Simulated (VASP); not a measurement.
All values below come from LDA (Ceperley-Alder, Perdew-Zunger), VASP's LDA PAW potentials (set 64) (plane waves; VASP 6.6.1).

A VASP calculation is set up with these files.

### QPOINTS
```
k-points along high-symmetry lines
13
Line-mode
Cartesian
  0.000000   0.000000   0.000000 ! GAMMA
  0.000000   0.254970   0.000000 ! X

  0.000000   0.254970   0.000000 ! X
  0.063742   0.254970   0.063742 ! U

  0.191227   0.191227   0.000000 ! K
  0.000000   0.000000   0.000000 ! GAMMA

  0.000000   0.000000   0.000000 ! GAMMA
  0.127485   0.127485   0.127485 ! L

  0.127485   0.127485   0.127485 ! L
  0.127485   0.254970   0.000000 ! W

  0.127485   0.254970   0.000000 ! W
  0.000000   0.254970   0.000000 ! X
```

File KPOINTS:
```
Automatic mesh
0
Gamma
3 3 3
0 0 0
```

**POSCAR**
```
Pt
1
    0.0000000000     7.8440746784     7.8440746784
    7.8440746784     0.0000000000     7.8440746784
    7.8440746784     7.8440746784     0.0000000000
Pt
64
Direct
  0.0000000000   0.0000000000   0.0000000000
  0.0000000000   0.0000000000   0.2500000000
  0.0000000000   0.0000000000   0.5000000000
  0.0000000000   0.0000000000   0.7500000000
  0.0000000000   0.2500000000   0.0000000000
  0.0000000000   0.2500000000   0.2500000000
  0.0000000000   0.2500000000   0.5000000000
  0.0000000000   0.2500000000   0.7500000000
  0.0000000000   0.5000000000   0.0000000000
  0.0000000000   0.5000000000   0.2500000000
  0.0000000000   0.5000000000   0.5000000000
  0.0000000000   0.5000000000   0.7500000000
  0.0000000000   0.7500000000   0.0000000000
  0.0000000000   0.7500000000   0.2500000000
  0.0000000000   0.7500000000   0.5000000000
  0.0000000000   0.7500000000   0.7500000000
  0.2500000000   0.0000000000   0.0000000000
  0.2500000000   0.0000000000   0.2500000000
  0.2500000000   0.0000000000   0.5000000000
  0.2500000000   0.0000000000   0.7500000000
  0.2500000000   0.2500000000   0.0000000000
  0.2500000000   0.2500000000   0.2500000000
  0.2500000000   0.2500000000   0.5000000000
  0.2500000000   0.2500000000   0.7500000000
  0.2500000000   0.5000000000   0.0000000000
  0.2500000000   0.5000000000   0.2500000000
  0.2500000000   0.5000000000   0.5000000000
  0.2500000000   0.5000000000   0.7500000000
  0.2500000000   0.7500000000   0.0000000000
  0.2500000000   0.7500000000   0.2500000000
  0.2500000000   0.7500000000   0.5000000000
  0.2500000000   0.7500000000   0.7500000000
  0.5000000000   0.0000000000   0.0000000000
  0.5000000000   0.0000000000   0.2500000000
  0.5000000000   0.0000000000   0.5000000000
  0.5000000000   0.0000000000   0.7500000000
  0.5000000000   0.2500000000   0.0000000000
  0.5000000000   0.2500000000   0.2500000000
  0.5000000000   0.2500000000   0.5000000000
  0.5000000000   0.2500000000   0.7500000000
  0.5000000000   0.5000000000   0.0000000000
  0.5000000000   0.5000000000   0.2500000000
  0.5000000000   0.5000000000   0.5000000000
  0.5000000000   0.5000000000   0.7500000000
  0.5000000000   0.7500000000   0.0000000000
  0.5000000000   0.7500000000   0.2500000000
  0.5000000000   0.7500000000   0.5000000000
  0.5000000000   0.7500000000   0.7500000000
  0.7500000000   0.0000000000   0.0000000000
  0.7500000000   0.0000000000   0.2500000000
  0.7500000000   0.0000000000   0.5000000000
  0.7500000000   0.0000000000   0.7500000000
  0.7500000000   0.2500000000   0.0000000000
  0.7500000000   0.2500000000   0.2500000000
  0.7500000000   0.2500000000   0.5000000000
  0.7500000000   0.2500000000   0.7500000000
  0.7500000000   0.5000000000   0.0000000000
  0.7500000000   0.5000000000   0.2500000000
  0.7500000000   0.5000000000   0.5000000000
  0.7500000000   0.5000000000   0.7500000000
  0.7500000000   0.7500000000   0.0000000000
  0.7500000000   0.7500000000   0.2500000000
  0.7500000000   0.7500000000   0.5000000000
  0.7500000000   0.7500000000   0.7500000000
```

### INCAR
```
ALGO=Normal
EDIFF=1E-7
ENCUT=400
IBRION=6
ISIF=2
ISMEAR=1
LASPH=T
LCHARG=F
LMAXMIX=6
LPHON_DISPERSION=T
LREAL=F
LWAVE=F
NELM=100
NFREE=2
NSW=1
POTIM=0.015
PREC=Accurate
SIGMA=0.1
SYSTEM=Pt
```

POTCAR, in this order: Pt (LDA.64 set). Program: vasp_std.

Output of the run:

File OSZICAR:
```
       N       E                     dE             d eps       ncg     rms          rms(c)
DAV:   1     0.366637430759E+04    0.36664E+04   -0.27696E+05  3072   0.131E+03
DAV:   2    -0.310336501917E+03   -0.39767E+04   -0.37715E+04  3296   0.321E+02
DAV:   3    -0.502373745919E+03   -0.19204E+03   -0.17311E+03  3352   0.629E+01
DAV:   4    -0.507769033027E+03   -0.53953E+01   -0.53165E+01  3384   0.993E+00
DAV:   5    -0.507924834795E+03   -0.15580E+00   -0.15558E+00  3600   0.138E+00    0.106E+02
DAV:   6    -0.483126215735E+03    0.24799E+02   -0.56243E+01  3176   0.137E+01    0.543E+01
DAV:   7    -0.480539854060E+03    0.25864E+01   -0.12500E+01  3344   0.606E+00    0.149E+01
DAV:   8    -0.480168760480E+03    0.37109E+00   -0.19458E+00  3128   0.262E+00    0.536E+00
DAV:   9    -0.480146367163E+03    0.22393E-01   -0.48597E-02  3216   0.439E-01    0.694E-01
DAV:  10    -0.480146327154E+03    0.40009E-04   -0.54918E-04  3440   0.384E-02    0.230E-01
DAV:  11    -0.480146299130E+03    0.28024E-04   -0.22737E-04  3240   0.278E-02    0.151E-02
DAV:  12    -0.480146298644E+03    0.48649E-06   -0.22502E-06  3416   0.280E-03    0.276E-03
DAV:  13    -0.480146298613E+03    0.30988E-07   -0.33757E-08  1736   0.328E-04
   1 F= -.48014630E+03 E0= -.48010052E+03  d E =-.137337E+00
 Found     1 degrees of freedom:
       N       E                     dE             d eps       ncg     rms          rms(c)
DAV:   1    -0.480143972724E+03    0.23259E-02   -0.12408E+00  4672   0.146E+00    0.138E-01
DAV:   2    -0.480145229679E+03   -0.12570E-02   -0.12682E-02  4808   0.195E-01    0.140E-01
DAV:   3    -0.480145169666E+03    0.60013E-04   -0.37401E-04  4968   0.439E-02    0.771E-02
DAV:   4    -0.480145121326E+03    0.48340E-04   -0.21679E-04  4872   0.390E-02    0.105E-01
DAV:   5    -0.480145092391E+03    0.28935E-04   -0.17734E-04  4832   0.397E-02    0.782E-02
DAV:   6    -0.480145066493E+03    0.25899E-04   -0.11759E-04  4880   0.312E-02    0.403E-02
DAV:   7    -0.480145057038E+03    0.94549E-05   -0.26290E-05  4888   0.156E-02    0.115E-02
DAV:   8    -0.480145054955E+03    0.20824E-05   -0.39399E-06  4768   0.421E-03    0.828E-03
DAV:   9    -0.480145054112E+03    0.84278E-06   -0.13191E-06  4832   0.290E-03    0.512E-03
DAV:  10    -0.480145053688E+03    0.42395E-06   -0.13432E-06  4792   0.206E-03    0.368E-03
DAV:  11    -0.480145053590E+03    0.98276E-07   -0.21579E-07  3240   0.132E-03
   2 F= -.48014505E+03 E0= -.48009928E+03  d E =-.137332E+00
       N       E                     dE             d eps       ncg     rms          rms(c)
DAV:   1    -0.480141320739E+03    0.37329E-02   -0.44025E+00  4640   0.257E+00    0.272E-01
DAV:   2    -0.480145707860E+03   -0.43871E-02   -0.44374E-02  4816   0.368E-01    0.284E-01
DAV:   3    -0.480145474570E+03    0.23329E-03   -0.13180E-03  4976   0.845E-02    0.154E-01
DAV:   4    -0.480145282579E+03    0.19199E-03   -0.87958E-04  4840   0.749E-02    0.199E-01
DAV:   5    -0.480145182067E+03    0.10051E-03   -0.66258E-04  4824   0.795E-02    0.143E-01
DAV:   6    -0.480145106661E+03    0.75406E-04   -0.39308E-04  4880   0.586E-02    0.798E-02
DAV:   7    -0.480145066453E+03    0.40208E-04   -0.93578E-05  4888   0.299E-02    0.214E-02
DAV:   8    -0.480145058621E+03    0.78329E-05   -0.16759E-05  4776   0.835E-03    0.164E-02
DAV:   9    -0.480145055095E+03    0.35253E-05   -0.60192E-06  4840   0.597E-03    0.909E-03
DAV:  10    -0.480145053909E+03    0.11864E-05   -0.39493E-06  4872   0.365E-03    0.632E-03
DAV:  11    -0.480145053648E+03    0.26072E-06   -0.74170E-07  4856   0.233E-03    0.352E-03
DAV:  12    -0.480145053601E+03    0.46923E-07   -0.17819E-07  2736   0.133E-03
   3 F= -.48014505E+03 E0= -.48009928E+03  d E =-.137332E+00
```

**OUTCAR**
```
------------------------ aborting loop because EDIFF is reached ----------------------------------------
  FORCE on cell =-STRESS in cart. coord.  units (eV):
  Direction    XX          YY          ZZ          XY          YZ          ZX
  --------------------------------------------------------------------------------------
  Total      -32.9092347    -32.9099035    -32.9099035     -0.0000000      0.0000000      0.0000000
  in kB      -54.6227059    -54.6238160    -54.6238160     -0.0000000      0.0000000      0.0000000
  external PRESSURE =     -54.6234460 kB  Pullay stress =       0.0000000 kB
  volume of cell :      965.28
      direct lattice vectors                 reciprocal lattice vectors
     0.000000000  7.844074678  7.844074678    -0.063742381  0.063742381  0.063742381
     7.844074678  0.000000000  7.844074678     0.063742381 -0.063742381  0.063742381
     7.844074678  7.844074678  0.000000000     0.063742381  0.063742381 -0.063742381
 POSITION                                       TOTAL-FORCE (eV/Angst)
 -----------------------------------------------------------------------------------
     -0.01500      0.00000      0.00000         0.166510      0.000000      0.000000
      1.96102      1.96102      0.00000        -0.022570     -0.026057      0.000000
      3.92204      3.92204      0.00000         0.004331      0.003619      0.000000
      5.88306      5.88306      0.00000        -0.023742     -0.027555      0.000000
      1.96102      0.00000      1.96102        -0.022570      0.000000     -0.026057
      3.92204      1.96102      1.96102        -0.001293     -0.000898     -0.000898
      5.88306      3.92204      1.96102        -0.000200     -0.000929      0.000916
      7.84407      5.88306      1.96102         0.005221     -0.000014      0.000014
      3.92204      0.00000      3.92204         0.004331      0.000000      0.003619
      5.88306      1.96102      3.92204        -0.000200      0.000916     -0.000929
      7.84407      3.92204      3.92204         0.001159      0.000000      0.000000
      9.80509      5.88306      3.92204        -0.000201      0.000913     -0.000897
      5.88306      0.00000      5.88306        -0.023742      0.000000     -0.027555
      7.84407      1.96102      5.88306         0.005221      0.000014     -0.000014
      9.80509      3.92204      5.88306        -0.000201     -0.000897      0.000913
     11.76611      5.88306      5.88306        -0.001357     -0.000930     -0.000930
      0.00000      1.96102      1.96102         0.005221      0.000014      0.000014
      1.96102      3.92204      1.96102        -0.000201     -0.000897     -0.000913
      3.92204      5.88306      1.96102        -0.001357     -0.000930      0.000930
      5.88306      7.84407      1.96102        -0.023742      0.000000      0.027555
      1.96102      1.96102      3.92204        -0.000201     -0.000913     -0.000897
      3.92204      3.92204      3.92204        -0.001832      0.000000      0.000000
      5.88306      5.88306      3.92204        -0.000200     -0.000916      0.000929
      7.84407      7.84407      3.92204         0.000497      0.000000     -0.000002
      3.92204      1.96102      5.88306        -0.001357      0.000930     -0.000930
      5.88306      3.92204      5.88306        -0.000200      0.000929     -0.000916
      7.84407      5.88306      5.88306         0.000966     -0.000018     -0.000018
      9.80509      7.84407      5.88306         0.000386      0.000000      0.000398
      5.88306      1.96102      7.84407        -0.023742      0.027555      0.000000
      7.84407      3.92204      7.84407         0.000497     -0.000002      0.000000
      9.80509      5.88306      7.84407         0.000386      0.000398      0.000000
     11.76611      7.84407      7.84407        -0.005152      0.000000      0.000000
      0.00000      3.92204      3.92204         0.001159      0.000000      0.000000
      1.96102      5.88306      3.92204        -0.000201      0.000913      0.000897
      3.92204      7.84407      3.92204         0.004331      0.000000     -0.003619
      5.88306      9.80509      3.92204        -0.000200      0.000916      0.000929
      1.96102      3.92204      5.88306        -0.000201      0.000897      0.000913
      3.92204      5.88306      5.88306        -0.001293      0.000898      0.000898
      5.88306      7.84407      5.88306         0.000372      0.000000     -0.000403
      7.84407      9.80509      5.88306         0.000966      0.000018     -0.000018
      3.92204      3.92204      7.84407         0.004331     -0.003619      0.000000
      5.88306      5.88306      7.84407         0.000372     -0.000403      0.000000
      7.84407      7.84407      7.84407        -0.003008      0.000000      0.000000
      9.80509      9.80509      7.84407         0.000386     -0.000398      0.000000
      5.88306      3.92204      9.80509        -0.000200      0.000929      0.000916
      7.84407      5.88306      9.80509         0.000966     -0.000018      0.000018
      9.80509      7.84407      9.80509         0.000386      0.000000     -0.000398
     11.76611      9.80509      9.80509        -0.001357      0.000930      0.000930
      0.00000      5.88306      5.88306         0.005221     -0.000014     -0.000014
      1.96102      7.84407      5.88306        -0.022570      0.000000      0.026057
      3.92204      9.80509      5.88306        -0.001293     -0.000898      0.000898
      5.88306     11.76611      5.88306        -0.000200     -0.000929     -0.000916
      1.96102      5.88306      7.84407        -0.022570      0.026057      0.000000
      3.92204      7.84407      7.84407        -0.005046      0.000000      0.000000
      5.88306      9.80509      7.84407         0.000372      0.000403      0.000000
      7.84407     11.76611      7.84407         0.000497      0.000002      0.000000
      3.92204      5.88306      9.80509        -0.001293      0.000898     -0.000898
      5.88306      7.84407      9.80509         0.000372      0.000000      0.000403
      7.84407      9.80509      9.80509         0.000966      0.000018      0.000018
      9.80509     11.76611      9.80509        -0.000201      0.000897     -0.000913
      5.88306      5.88306     11.76611        -0.000200     -0.000916     -0.000929
      7.84407      7.84407     11.76611         0.000497      0.000000      0.000002
      9.80509      9.80509     11.76611        -0.000201     -0.000913      0.000897
     11.76611     11.76611     11.76611        -0.001832      0.000000      0.000000
 -----------------------------------------------------------------------------------
    total drift:                                0.000697     -0.000000     -0.000000
  FREE ENERGIE OF THE ION-ELECTRON SYSTEM (eV)
  ---------------------------------------------------
  free  energy   TOTEN  =      -480.1450536011 eV

  energy  without entropy=     -480.0077214277  energy(sigma->0) =     -480.09927621
```
(Selected blocks of OUTCAR.)

The cell is a supercell, built from Pt (fcc).
